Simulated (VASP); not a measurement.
These are LDA (Ceperley-Alder, Perdew-Zunger), VASP's LDA PAW potentials (set 64) (plane waves; VASP 6.6.1) values and carry that method's errors.

VASP input:

File KPOINTS:
```
Automatic mesh
0
Gamma
8 8 2
0 0 0
```

### POSCAR
```
Te2W
1
    3.4776605836    -0.0000000406    -0.0000000000
   -1.7388298635     3.0117422467     0.0000000000
   -0.0000000000    -0.0000000000    13.8242508404
W Te
2 4
Direct
  0.3333330000   0.6666670000   0.2500000000
  0.6666670000   0.3333330000   0.7500000000
  0.3333330000   0.6666670000   0.6192670139
  0.6666670000   0.3333330000   0.1192670139
  0.6666670000   0.3333330000   0.3807329861
  0.3333330000   0.6666670000   0.8807329861
```

**INCAR**
```
ALGO  =  Normal
EDIFF  =  1E-7
ENCUT  =  400
ISIF  =  2
ISMEAR  =  -5
LASPH  =  .TRUE.
LCHARG  =  .TRUE.
LEFG  =  .TRUE.
LMAXMIX  =  6
LORBIT  =  11
LREAL  =  .FALSE.
LWAVE  =  .FALSE.
NEDOS  =  601
NELM  =  100
PREC  =  Accurate
SYSTEM  =  Te2W
```

POTCAR, in this order: W_sv Te (LDA.64 set). Program: vasp_std.

Output

File OUTCAR:
```
 ion  position               nearest neighbor table
   1  0.333  0.667  0.250-   4 2.70   5 2.70   4 2.70   5 2.70   4 2.70   5 2.70
   2  0.667  0.333  0.750-   3 2.70   6 2.70   3 2.70   6 2.70   3 2.70   6 2.70
   3  0.333  0.667  0.619-   2 2.70   2 2.70   2 2.70   6 3.61
   4  0.667  0.333  0.119-   1 2.70   1 2.70   1 2.70   5 3.61
   5  0.667  0.333  0.381-   1 2.70   1 2.70   1 2.70   4 3.61
   6  0.333  0.667  0.881-   2 2.70   2 2.70   2 2.70   3 3.61
  LATTYP: Found a hexagonal cell.
 ALAT       =     3.4776605836
 C/A-ratio  =     3.9751581582
 Subroutine PRICEL returns:
 Original cell was already a primitive cell.
 Subroutine GETGRP returns: Found 24 space group operations
The static configuration has the point symmetry D_3d.
 The point group associated with its full space group is D_6h.
The dynamic configuration has the point symmetry D_3d.
 Subroutine INISYM returns: Found 24 space group operations
 Subroutine IBZKPT returns following result:
 Found     20 irreducible k-points:

 Following reciprocal coordinates:
            Coordinates               Weight
  0.000000  0.000000  0.000000      1.000000
  0.125000  0.000000  0.000000      6.000000
  0.250000  0.000000  0.000000      6.000000
  0.375000 -0.000000  0.000000      6.000000
  0.500000  0.000000  0.000000      3.000000
  0.125000  0.125000  0.000000      6.000000
  0.250000  0.125000  0.000000     12.000000
  0.375000  0.125000  0.000000     12.000000
  0.250000  0.250000  0.000000      6.000000
  0.375000  0.250000  0.000000      6.000000
  0.000000  0.000000  0.500000      1.000000
  0.125000  0.000000  0.500000      6.000000
  0.250000  0.000000  0.500000      6.000000
  0.375000 -0.000000  0.500000      6.000000
  0.500000  0.000000  0.500000      3.000000
  0.125000  0.125000  0.500000      6.000000
  0.250000  0.125000  0.500000     12.000000
  0.375000  0.125000  0.500000     12.000000
  0.250000  0.250000  0.500000      6.000000
  0.375000  0.250000  0.500000      6.000000
   k-points           NKPTS =     20   k-points in BZ     NKDIM =     20   number of bands    NBANDS=     31
   number of dos      NEDOS =    601   number of ions     NIONS =      6
   total plane-waves  NPLWV =  51840
   dimension x,y,z NGX =    24 NGY =   24 NGZ =   90
   dimension x,y,z NGXF=    48 NGYF=   48 NGZF=  180
   ions per type =               2   4
   PREC   = accura    normal or accurate (medium, high low for compatibility)
   ISTART =      0    job   : 0-new  1-cont  2-samecut
   ICHARG =      2    charge: 1-file 2-atom 10-const
   ISPIN  =      1    spin polarized calculation?
   LNONCOLLINEAR =      F non collinear calculations
   LSORBIT =      F    spin-orbit coupling
   INIWAV =      1    electr: 0-lowe 1-rand  2-diag
   ENCUT  =  400.0 eV  29.40 Ry    5.42 a.u.   5.67  5.67 22.54*2*pi/ulx,y,z
   NELM   =    100;   NELMIN=  2; NELMDL= -5     # of ELM steps
   EDIFF  = 0.1E-06   stopping-criterion for ELM
   LREAL  =      F    real-space projection
   NLSPLINE    = F    spline interpolate recip. space projectors
   LMAXMIX     =    6 max onsite mixed and CHGCAR
   VOSKOWN=      0    Vosko Wilk Nusair interpolation
   EDIFFG = 0.1E-05   stopping-criterion for IOM
   NSW    =      0    number of steps for IOM
   NBLOCK =      1;   KBLOCK =      1    inner block; outer block
   IBRION =     -1    ionic relax: 0-MD 1-quasi-New 2-CG
   NFREE  =      0    steps in history (QN), initial steepest desc. (CG)
   ISIF   =      2    stress and relaxation
   ISYM   =      2    0-nonsym 1-usesym 2-fastsym
   TEIN   =    0.0    initial temperature
   TEBEG  =    0.0;   TEEND  =   0.0 temperature during run
   SMASS  =  -3.00    Nose mass-parameter (am)
   PSTRESS=    0.0 pullay stress
   NELECT =      52.0000    total number of electrons
   EFERMI =   0.00;   METHOD = LEGACY
...
```

**OSZICAR**
```
       N       E                     dE             d eps       ncg     rms          rms(c)
DAV:   1     0.422711185631E+03    0.42271E+03   -0.23744E+04  1424   0.129E+03
DAV:   2    -0.185871645805E+02   -0.44130E+03   -0.43324E+03  1562   0.352E+02
DAV:   3    -0.447301816103E+02   -0.26143E+02   -0.25944E+02  1511   0.795E+01
DAV:   4    -0.454425379789E+02   -0.71236E+00   -0.71030E+00  1536   0.134E+01
DAV:   5    -0.454632019384E+02   -0.20664E-01   -0.20656E-01  1672   0.239E+00    0.287E+01
DAV:   6    -0.444102800116E+02    0.10529E+01   -0.54707E+00  1496   0.126E+01    0.121E+01
DAV:   7    -0.442496180328E+02    0.16066E+00   -0.38308E+00  1450   0.720E+00    0.501E+00
DAV:   8    -0.440661309235E+02    0.18349E+00   -0.75799E-01  1513   0.419E+00    0.239E+00
DAV:   9    -0.440655847662E+02    0.54616E-03   -0.13940E-01  1627   0.162E+00    0.112E+00
DAV:  10    -0.440623937664E+02    0.31910E-02   -0.32415E-02  1550   0.105E+00    0.277E-01
DAV:  11    -0.440621495953E+02    0.24417E-03   -0.29403E-03  1574   0.266E-01    0.154E-01
DAV:  12    -0.440621278087E+02    0.21787E-04   -0.31955E-04  1633   0.771E-02    0.590E-02
DAV:  13    -0.440621229064E+02    0.49024E-05   -0.55577E-05  1591   0.411E-02    0.250E-02
DAV:  14    -0.440621229384E+02   -0.32012E-07   -0.66424E-06  1530   0.158E-02    0.192E-02
DAV:  15    -0.440621225987E+02    0.33962E-06   -0.53391E-07  1270   0.483E-03    0.952E-03
DAV:  16    -0.440621224552E+02    0.14353E-06   -0.42060E-07  1240   0.317E-03    0.481E-03
DAV:  17    -0.440621224376E+02    0.17597E-07   -0.51547E-08   872   0.121E-03
   1 F= -.44062122E+02 E0= -.44062122E+02  d E =0.000000E+00
```

File OUTCAR:
```
------------------------ aborting loop because EDIFF is reached ----------------------------------------
  FORCE on cell =-STRESS in cart. coord.  units (eV):
  Direction    XX          YY          ZZ          XY          YZ          ZX
  --------------------------------------------------------------------------------------
  Total        0.0248829      0.0248829      0.0342490      0.0000000     -0.0000000      0.0000000
  in kB        0.2753368      0.2753368      0.3789758      0.0000000     -0.0000000      0.0000000
  external PRESSURE =       0.3098832 kB  Pullay stress =       0.0000000 kB
  volume of cell :      144.79
      direct lattice vectors                 reciprocal lattice vectors
     3.477660584 -0.000000041  0.000000000     0.287549628  0.166016823  0.000000000
    -1.738829863  3.011742247  0.000000000     0.000000004  0.332033728  0.000000000
     0.000000000  0.000000000 13.824250840     0.000000000  0.000000000  0.072336650
  FREE ENERGIE OF THE ION-ELECTRON SYSTEM (eV)
  ---------------------------------------------------
  free  energy   TOTEN  =       -44.0621224376 eV

  energy  without entropy=      -44.0621224376  energy(sigma->0) =      -44.06212244

 total charge

# of ion       s       p       d       tot
------------------------------------------
    1        2.307   6.232   3.476  12.015
    2        2.307   6.232   3.476  12.015
    3        1.388   2.012   0.078   3.478
    4        1.388   2.012   0.078   3.478
    5        1.388   2.012   0.078   3.478
    6        1.388   2.012   0.078   3.478
--------------------------------------------------
tot         10.165  20.513   7.264  37.942

 Electric field gradients after diagonalization (V/A^2)
 (convention: |V_zz| > |V_xx| > |V_yy|)
----------------------------------------------------------------------
 ion       V_xx      V_yy      V_zz     asymmetry (V_yy - V_xx)/ V_zz
----------------------------------------------------------------------
   1      85.556    85.544  -171.099       0.000
   2      85.556    85.544  -171.099       0.000
   3      74.043    74.042  -148.085       0.000
   4      74.043    74.042  -148.085       0.000
   5      74.043    74.042  -148.085       0.000
   6      74.043    74.042  -148.085       0.000
```
(Selected blocks of OUTCAR.)

The structure was generated: Te2W was put into the 2H-MoS2 type (P6_3/mmc), which need not be its known phase. It was relaxed first, which changed the volume by -19 %.
